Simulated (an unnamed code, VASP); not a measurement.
## Cross-check of Nb16H2O between VASP and the unnamed code

Aim: how closely do two programs agree when they are given the same cell, functional and k mesh? The cell is taken from a series of runs on this material, whose earlier steps may have relaxed, scaled, displaced or heated it; both programs get it as it stands.

Main program and level: unnamed code; plane waves, with VASP 6.6.1 beside it; PBE.

**1. Set-up**

The cell holds 19 atoms: 2 H, 1 O and 16 Nb. Its edges and angles: a = 6.620 Å, b = 5.733 Å, c = 23.722 Å, α = 90.0°, β = 90.0°, γ = 54.7°. It derives from Nb. As first built, before any earlier steps moved the atoms or strained the cell (in the runner's words): kind adsorbate; added H2O; site hollow; coverage_ml 0.25; cell 2x2; faces one. Vacuum lies along c.

As a file:

```
H O Nb
1.0
     6.62000    0.00000    0.00000
     3.31000    4.68105    0.00000
     0.00000    0.00000   23.72157
H O Nb
2 1 16
Cartesian
  2.4006 3.0306 17.1206
  7.4564 2.9694 17.1061
  8.2622 2.4324 16.9465
  0.0021 0.0021 14.3899
  3.3065 0.0028 14.3903
  1.6548 2.3284 14.5821
  4.9638 2.3528 14.4035
  6.6128 2.3420 12.1924
  3.3173 2.3418 12.1914
  8.2747 4.6627 12.1797
  1.6549 0.0174 12.1754
  0.0000 0.0000 9.8405
  3.3100 0.0000 9.8405
  1.6550 2.3405 9.8405
  4.9650 2.3405 9.8405
  6.6200 2.3405 7.5000
  3.3100 2.3405 7.5000
  4.9650 0.0000 7.5000
  1.6550 0.0000 7.5000
```

**2. VASP: single point, PBE**

A single point takes one fixed geometry, so differences don't come from the geometry; what else differs is listed under the comparison.

Lines of VASP's logs that name or quote its potential files are left out.

Contents of INCAR:

```
SYSTEM = Nb16H2O
PREC = Accurate
ENCUT = 520
EDIFF = 1E-06
NELM = 120
ISMEAR = -1
SIGMA = 0.05
LREAL = .FALSE.
ALGO = Normal
GGA = PE
NBANDS = 133
LASPH = .TRUE.
LORBIT = 11
LWAVE = .FALSE.
LCHARG = .FALSE.
ISIF = 2
LDIPOL = .TRUE.
IDIPOL = 3
DIPOL = 0.5 0.5 0.501
LVHAR = .TRUE.
GGA_COMPAT = .FALSE.
NELMDL = -8
KPAR = 4
```

Contents of POSCAR:

```
Nb16H2O
1.0
    6.6200000000      0.0000000000      0.0000000000
    3.3100000000      4.6810468915      0.0000000000
    0.0000000000      0.0000000000     23.7215703372
H O Nb
2 1 16
Direct
    0.0389270325      0.6474116922      0.7217326499
    0.8091700465      0.6343420230      0.7211219062
    0.9882508628      0.5196214624      0.7143918494
    0.0000971824      0.0004528462      0.6066145922
    0.4991633636      0.0006052894      0.6066316084
    0.0012644689      0.4974057842      0.6147209763
    0.4985009882      0.5026316474      0.6071901780
    0.7487569721      0.5003148754      0.5139775822
    0.2509555590      0.5002817148      0.5139389449
    0.7519166081      0.9960808678      0.5134451620
    0.2481211817      0.0037129034      0.5132610738
    0.0000000000      0.0000000000      0.4148344020
    0.5000000000      0.0000000000      0.4148344020
    0.0000000000      0.5000000000      0.4148344020
    0.5000000000      0.5000000000      0.4148344020
    0.7500000000      0.5000000000      0.3161679390
    0.2500000000      0.5000000000      0.3161679390
    0.7500000000      0.0000000000      0.3161679390
    0.2500000000      0.0000000000      0.3161679390
```

Contents of KPOINTS:

```
Automatic mesh
0
Gamma
8 8 1
0 0 0
```

Potentials, in the order of the species: H, O and Nb_sv (PBE family, release 64).

On the command line:

```bash
$ mpirun -np 4 vasp_std
```

Numbers of over 12 decimals in the logs are rounded to 6 here.

The log of the run:

```text
[banner, memory and clock lines left out]
running    4 mpi-ranks, on    1 nodes
 distrk:  each k-point on    1 cores,    4 groups
 distr:  one band on    1 cores,    1 groups

 POSCAR found type information on POSCAR H O Nb
 POSCAR found :  3 types and      19 ions
|                                                                             |
|               ----> ADVICE to this user running VASP <----                  |
|                                                                             |
|     You have a (more or less) 'large supercell' and for larger cells it     |
|     might be more efficient to use real-space projection operators.         |
|     Therefore, try LREAL= Auto in the INCAR file.                           |
|     Mind: For very accurate calculation, you might also keep the            |
|     reciprocal projection scheme (i.e. LREAL=.FALSE.).                      |
|                                                                             |

 LDA part: xc-table for (Slater+PW92), standard interpolation
 POSCAR, INCAR and KPOINTS ok, starting setup
 FFT: planning ... GRIDC
 FFT: planning ... GRID_SOFT
 FFT: planning ... GRID
 WAVECAR not read
 entering main loop
       N       E                     dE             d eps       ncg     rms          rms(c)
DAV:   1     0.268597822679E+04    0.26860E+04   -0.11890E+05 10892   0.152E+03
DAV:   2     0.895539196146E+02   -0.25964E+04   -0.25232E+04 11207   0.634E+02
DAV:   3    -0.156110635313E+03   -0.24566E+03   -0.23830E+03 13696   0.131E+02
DAV:   4    -0.184257822579E+03   -0.28147E+02   -0.27715E+02 16168   0.408E+01
DAV:   5    -0.186943522114E+03   -0.26857E+01   -0.26751E+01 14256   0.100E+01
DAV:   6    -0.187074601779E+03   -0.13108E+00   -0.13038E+00 16608   0.260E+00
DAV:   7    -0.187080927543E+03   -0.63258E-02   -0.62990E-02 14488   0.563E-01
DAV:   8    -0.187081603950E+03   -0.67641E-03   -0.67405E-03 16080   0.158E-01    0.295E+01
DAV:   9    -0.206357217356E+03   -0.19276E+02   -0.19234E+02 13456   0.445E+01    0.285E+01
DAV:  10    -0.189291505090E+03    0.17066E+02   -0.20202E+02 14008   0.356E+01    0.193E+01
DAV:  11    -0.228690067854E+03   -0.39399E+02   -0.21181E+02 15899   0.423E+01    0.280E+01
DAV:  12    -0.170493784164E+03    0.58196E+02   -0.10602E+02 14328   0.233E+01    0.717E+00
DAV:  13    -0.170465835223E+03    0.27949E-01   -0.15626E+01 13992   0.909E+00    0.551E+00
DAV:  14    -0.170371653800E+03    0.94181E-01   -0.10665E+00 13904   0.361E+00    0.456E+00
[...]
DAV:  32    -0.170171949535E+03   -0.24775E-04   -0.10220E-06  7040   0.431E-03    0.542E-03
DAV:  33    -0.170171981708E+03   -0.32173E-04   -0.16930E-06  7600   0.387E-03    0.368E-03
DAV:  34    -0.170172013207E+03   -0.31500E-04   -0.19119E-06  7608   0.364E-03    0.198E-03
DAV:  35    -0.170172024954E+03   -0.11747E-04   -0.66166E-07  6936   0.251E-03    0.101E-03
DAV:  36    -0.170172029354E+03   -0.44000E-05   -0.28653E-07  6432   0.211E-03    0.664E-04
DAV:  37    -0.170172031836E+03   -0.24817E-05   -0.22702E-07  6384   0.189E-03    0.534E-04
DAV:  38    -0.170172033030E+03   -0.11939E-05   -0.17557E-07  6400   0.159E-03    0.616E-04
DAV:  39    -0.170172033349E+03   -0.31928E-06   -0.11069E-07  5896   0.129E-03
   1 F= -.17017203E+03 E0= -.17008244E+03  d E =-.179190E+00
```

From OUTCAR (step 2):

```text
ion  position               nearest neighbor table
   1  0.039  0.647  0.722-   3 0.98
   2  0.809  0.634  0.721-   3 0.98
   3  0.988  0.520  0.714-   2 0.98   1 0.98   6 2.37
   4  0.000  0.000  0.607-  10 2.76  11 2.76   7 2.86   6 2.86   7 2.88   6 2.89
   5  0.499  0.001  0.607-  11 2.76  10 2.76   7 2.86   6 2.86   7 2.88   6 2.89
   6  0.001  0.497  0.615-   3 2.37   5 2.86   4 2.86   4 2.89   5 2.89   8 2.91   9 2.91
   7  0.499  0.503  0.607-   9 2.76   8 2.76   4 2.86   5 2.86   5 2.88   4 2.88
   8  0.749  0.500  0.514-   7 2.76  10 2.85  11 2.86  15 2.87  11 2.88  10 2.88  14 2.88   6 2.91

  LATTYP: Found a base centered orthorhombic cell.
 ALAT       =     6.6200000000
 B/A-ratio  =     1.4142135624
 C/A-ratio  =     3.5833187821

 Subroutine GETGRP returns: Found  1 space group operations
 (whereof  1 operations were pure point group operations)

The static configuration has the point symmetry C_1 .

 Found     34 irreducible k-points:

   k-points           NKPTS =     34   k-points in BZ     NKDIM =     34   number of bands    NBANDS=    133

   dimension x,y,z NGX =    50 NGY =   48 NGZ =  180
   dimension x,y,z NGXF=   100 NGYF=   96 NGZF=  360

   ENCUT  =  520.0 eV  38.22 Ry    6.18 a.u.  12.31 10.66 44.11*2*pi/ulx,y,z

   NELECT =     216.0000    total number of electrons

 k-points in reciprocal lattice and weights: Automatic mesh
   0.00000000  0.00000000  0.00000000       0.016
   0.12500000  0.00000000  0.00000000       0.031
   0.12500000  0.12500000  0.00000000       0.031
   0.25000000  0.00000000  0.00000000       0.031
   0.25000000  0.25000000  0.00000000       0.031
   0.37500000  0.00000000  0.00000000       0.031
   0.37500000  0.37500000  0.00000000       0.031
   0.50000000  0.00000000  0.00000000       0.016
   0.50000000  0.50000000  0.00000000       0.016
[...]
-0.12500000  0.50000000  0.00000000       0.031
   0.00000000  0.50000000  0.00000000       0.016

 dipolmoment           0.000000      0.000000     -0.191821 electrons x Angstroem

 average (electrostatic) potential at core
       1 -39.4395       2 -39.4314       3 -76.0188       4 -85.9940       5 -85.9954
       6 -86.2177       7 -85.9502       8 -85.7388       9 -85.7384      10 -85.6884
      11 -85.6853      12 -85.7706      13 -85.7707      14 -85.7936      15 -85.7649
      16 -86.0730      17 -86.0731      18 -86.0818      19 -86.0828

 E-fermi :   2.2892

 k-point     1 :       0.0000    0.0000    0.0000
  band No.  band energies     occupation
    ...
     98       1.6174      2.00000
     99       1.7439      1.99996
    100       1.7465      1.99996
    101       1.9516      1.99767
    102       2.1717      1.82597
    103       2.3744      0.30792
    104       2.4407      0.09230
    105       2.4562      0.06844
    106       2.4765      0.04613
    107       2.4929      0.03346
    ...

 k-point     2 :       0.1250    0.0000    0.0000
  band No.  band energies     occupation
    ...
    100       1.7527      1.99996
    101       1.9324      1.99841
    102       2.0833      1.96796
    103       2.2030      1.69752
    104       2.2826      1.06626
    105       2.3623      0.37667
    106       2.3718      0.32182
    107       2.4775      0.04529
    108       2.5377      0.01380
    109       2.7090      0.00045
    ...

 k-point     3 :       0.1250    0.1250    0.0000
  band No.  band energies     occupation
    ...
    100       1.7526      1.99996
    101       1.9325      1.99841
    102       2.0832      1.96808
    103       2.2028      1.69868
    104       2.2832      1.05985
    105       2.3618      0.37948
    106       2.3719      0.32142
    107       2.4771      0.04564
    108       2.5382      0.01366
    109       2.7090      0.00045
    ...

  Total      -10.8993561    -16.2663091     -4.8844290      0.0061860     -0.0263452     -0.0029442
  in kB      -23.7556550    -35.4531794    -10.6458407      0.0134828     -0.0574205     -0.0064170
  external PRESSURE =     -23.2848917 kB  Pullay stress =       0.0000000 kB

  energy-cutoff  :      520.00
  volume of cell :      735.10
      direct lattice vectors                 reciprocal lattice vectors
     6.620000000  0.000000000  0.000000000     0.151057402 -0.106813713  0.000000000
     3.310000000  4.681046892  0.000000000     0.000000000  0.213627426  0.000000000
     0.000000000  0.000000000 23.721570337     0.000000000  0.000000000  0.042155725

 POSITION                                       TOTAL-FORCE (eV/Angst)
 -----------------------------------------------------------------------------------
      2.40063      3.03056     17.12063         0.097238      0.017264      0.014311
      7.45638      2.96938     17.10614        -0.117260      0.020563      0.015529
      8.26217      2.43237     16.94650         0.017704     -0.033531     -0.044599
      0.00214      0.00212     14.38985        -0.001859      0.003081     -0.018402
      3.30646      0.00283     14.39025         0.001462      0.000082     -0.016172
      1.65478      2.32838     14.58215         0.003530     -0.007921     -0.011125
      4.96379      2.35284     14.40350         0.001422     -0.010944     -0.091392
      6.61281      2.34200     12.19236        -0.000247     -0.006413      0.036172
      3.31726      2.34184     12.19144        -0.003998     -0.006300      0.038457
      8.27472      4.66270     12.17973         0.001146      0.013855      0.028091
      1.65485      0.01738     12.17536         0.000482      0.001359      0.023448
      0.00000      0.00000      9.84052        -0.010282      0.003951     -0.421445
      3.31000      0.00000      9.84052         0.009233      0.003625     -0.421538
      1.65500      2.34052      9.84052         0.000099     -0.001370     -0.393410
      4.96500      2.34052      9.84052         0.001865      0.003549     -0.529259
      6.62000      2.34052      7.50000        -0.027898      0.001238      0.471692
      3.31000      2.34052      7.50000         0.026913      0.001099      0.471357
      4.96500      0.00000      7.50000         0.000046     -0.042645      0.430377
      1.65500      0.00000      7.50000         0.000402      0.039459      0.417907
 -----------------------------------------------------------------------------------
    total drift:                                0.000218     -0.000241      0.001230

  FREE ENERGIE OF THE ION-ELECTRON SYSTEM (eV)
  ---------------------------------------------------
  free  energy   TOTEN  =      -170.1720333492 eV

  energy  without entropy=     -169.9928433973  energy(sigma->0) =     -170.08243837

 vacuum level on the upper side and lower side of the slab         5.713         6.832

 total charge
# of ion       s       p       d       tot
------------------------------------------
    1        0.601   0.119   0.000   0.720
    2        0.601   0.119   0.000   0.720
    3        1.570   3.607   0.000   5.177
    4        2.223   5.959   2.536  10.717
    5        2.223   5.959   2.536  10.717
    6        2.204   5.961   2.484  10.648
    7        2.221   5.954   2.549  10.724
    8        2.222   6.006   2.483  10.711
    9        2.222   6.006   2.483  10.711
   10        2.224   6.005   2.507  10.737
   11        2.225   6.006   2.506  10.737
   12        2.219   6.004   2.469  10.692
   13        2.219   6.004   2.469  10.692
   14        2.219   6.006   2.460  10.684
   15        2.220   6.003   2.469  10.692
   16        2.216   5.948   2.513  10.677
   17        2.216   5.948   2.513  10.677
   18        2.216   5.949   2.512  10.677
   19        2.216   5.949   2.512  10.677
--------------------------------------------------
tot         38.277  99.511  40.001 177.789

[... 3 further parts left out ...]
```

(Part 1 of 2 ends here.)

[Lines on the potential files, build, host, timing and source positions are cut from VASP's logs without a mark.]

[Logs are printed without paths, hosts, clocks, repeated set-up lines and the standing remarks that a program may print on its own settings, such as how far it seeks lower states.]

[Hosts, paths, dates, database ids (printed as entryN), source tags and the programs' standing remarks are cut or masked in the printed files.]

[VASP runs that did not converge can be left out without a line of their own.]
